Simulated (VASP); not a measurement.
All values below come from LDA (Ceperley-Alder, Perdew-Zunger), VASP's LDA PAW potentials (set 64) (plane waves; VASP).

The input files of a VASP run:

File KPOINTS:
```
Automatic mesh
0
Gamma
14 14 14
0 0 0
```

File POSCAR:
```
Al
1
   -0.0000000000     1.9901423089     1.9901423089
    1.9901423089     0.0000000000     1.9901423089
    1.9901423089     1.9901423089     0.0000000000
Al
1
Direct
  0.0000000000   0.0000000000   0.0000000000
```

**INCAR**
```
! general
SYSTEM = Al
PREC   = Accurate
ENCUT  = 400
LREAL  = .FALSE.
LASPH  = .TRUE.   ! aspherical one-centre terms

! electronic loop
EDIFF  = 1E-6   ! SCF stop (eV)
NELM   = 100   ! most electronic steps
ALGO   = Normal   ! blocked Davidson

! smearing
ISMEAR = 1   ! Methfessel-Paxton
SIGMA  = 0.1   ! width (eV)

! ions
IBRION = 2
NSW    = 60   ! most ionic steps
ISIF   = 3   ! ions, shape and volume
EDIFFG = -0.01

! output
LWAVE  = .FALSE.
LCHARG = .FALSE.
```

POTCAR, in this order: Al (LDA.64 set). Program: vasp_std.

Output of the run:

### OSZICAR
```
       N       E                     dE             d eps       ncg     rms          rms(c)
DAV:   1    -0.253153590842E+01   -0.25315E+01   -0.72962E+02  1235   0.248E+02
DAV:   2    -0.419989237141E+01   -0.16684E+01   -0.15036E+01  1385   0.269E+01
DAV:   3    -0.421454012591E+01   -0.14648E-01   -0.14586E-01  1355   0.268E+00
DAV:   4    -0.421457492940E+01   -0.34803E-04   -0.34804E-04  1460   0.135E-01
DAV:   5    -0.421457503107E+01   -0.10168E-06   -0.10137E-06  1365   0.505E-03    0.145E+00
DAV:   6    -0.419617012894E+01    0.18405E-01   -0.24194E-03  1260   0.311E-01    0.816E-01
DAV:   7    -0.418425024748E+01    0.11920E-01   -0.60698E-03  1210   0.485E-01    0.170E-01
DAV:   8    -0.418422645270E+01    0.23795E-04   -0.31238E-05  1380   0.561E-02    0.134E-02
DAV:   9    -0.418422625577E+01    0.19693E-06   -0.19769E-07  1060   0.314E-03
   1 F= -.41842263E+01 E0= -.41843148E+01  d E =-.418423E+01
```

OUTCAR:
```
------------------------ aborting loop because EDIFF is reached ----------------------------------------
  FORCE on cell =-STRESS in cart. coord.  units (eV):
  Direction    XX          YY          ZZ          XY          YZ          ZX
  --------------------------------------------------------------------------------------
  Total        0.0005953      0.0005953      0.0005953      0.0000000     -0.0000000      0.0000000
  in kB        0.0604989      0.0604989      0.0604989      0.0000000     -0.0000000      0.0000000
  external PRESSURE =       0.0604989 kB  Pullay stress =       0.0000000 kB
  volume of cell :       15.76
      direct lattice vectors                 reciprocal lattice vectors
     0.000000000  1.990142309  1.990142309    -0.251238315  0.251238315  0.251238315
     1.990142309  0.000000000  1.990142309     0.251238315 -0.251238315  0.251238315
     1.990142309  1.990142309  0.000000000     0.251238315  0.251238315 -0.251238315
 POSITION                                       TOTAL-FORCE (eV/Angst)
 -----------------------------------------------------------------------------------
      0.00000      0.00000      0.00000         0.000000      0.000000      0.000000
 -----------------------------------------------------------------------------------
    total drift:                                0.000000     -0.000000     -0.000000
  FREE ENERGIE OF THE ION-ELECTRON SYSTEM (eV)
  ---------------------------------------------------
  free  energy   TOTEN  =        -4.1842262558 eV

  energy  without entropy=       -4.1844920246  energy(sigma->0) =       -4.18431485

 reached required accuracy - stopping structural energy minimisation
```
(Selected blocks of OUTCAR.)

### OUTCAR
```
 val. band max:        8.2102201293   @ k =  -0.3571   0.4286   0.2143

 cond. band min:       8.2788440922   @ k =   0.5000   0.2857   0.0000


 Fermi energy:         8.2264829166

 k-point     1 :       0.0000    0.0000    0.0000
  band No.  band energies     occupation
      1      -3.1456      2.00000
      2      21.0946      0.00000
      3      21.0946      0.00000
      4      21.0946      0.00000
      5      22.7668      0.00000

 k-point     2 :       0.0714    0.0000    0.0000
  band No.  band energies     occupation
      1      -3.0030      2.00000
      2      18.9632      0.00000
      3      20.6619      0.00000
      4      20.6619      0.00000
      5      23.4120      0.00000

 k-point     3 :       0.1429    0.0000    0.0000
  band No.  band energies     occupation
      1      -2.5762      2.00000
      2      16.0279      0.00000
      3      20.0365      0.00000
      4      20.0365      0.00000
      5      23.3364      0.00000

 k-point     4 :       0.2143    0.0000    0.0000
  band No.  band energies     occupation
      1      -1.8678      2.00000
      2      13.1600      0.00000
      3      19.5706      0.00000
      4      19.5706      0.00000
      5      23.1126      0.00000

 k-point     5 :       0.2857    0.0000    0.0000
  band No.  band energies     occupation
      1      -0.8824      2.00000
      2      10.4626      0.00000
      3      19.3198      0.00000
      4      19.3198      0.00000
      5      22.6965      0.00000

 k-point     6 :       0.3571    0.0000    0.0000
  band No.  band energies     occupation
      1       0.3742      2.00000
      2       7.9725      2.00193
      3      19.2973      0.00000
      4      19.2973      0.00000
      5      21.5596      0.00000

 k-point     7 :       0.4286    0.0000    0.0000
  band No.  band energies     occupation
      1       1.8938      2.00000
      2       5.7096      2.00000
      3      19.5083      0.00000
...
```

The crystal is Al in the fcc structure, a metal: the space between the printed "val. band max" and "cond. band min" comes from the finite k-mesh and is no band gap. It was relaxed first, which changed the volume by -5 %. The start is the result of an earlier pass.
